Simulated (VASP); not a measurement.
These are r2SCAN meta-GGA, VASP's PBE PAW potentials (set 64) (plane waves; VASP) values and carry that method's errors. For the first row: Run with 400 eV cut-off, 8×8×8 Γ-centred mesh, tetrahedra with Blöchl corrections, potentials Sr_sv Te.

```csv
system,energy (eV/atom)
SrTe (rock salt),-22.2969
Sr (fcc),-15.0934
Te (trig),-25.4140
```

The references are the elements' solids at the same level; no temperature or zero-point terms are added.    Spin-orbit coupling is left out, which shifts such energies by up to tenths of an eV for the heavy elements here.

### Question
What is the formation energy per atom of SrTe?

### Answer
The references average (1×(-15.0934) + 1×(-25.4140))/2 = -20.2537 eV, so the formation energy is -22.2969 − (-20.2537) = -2.043 eV/atom.
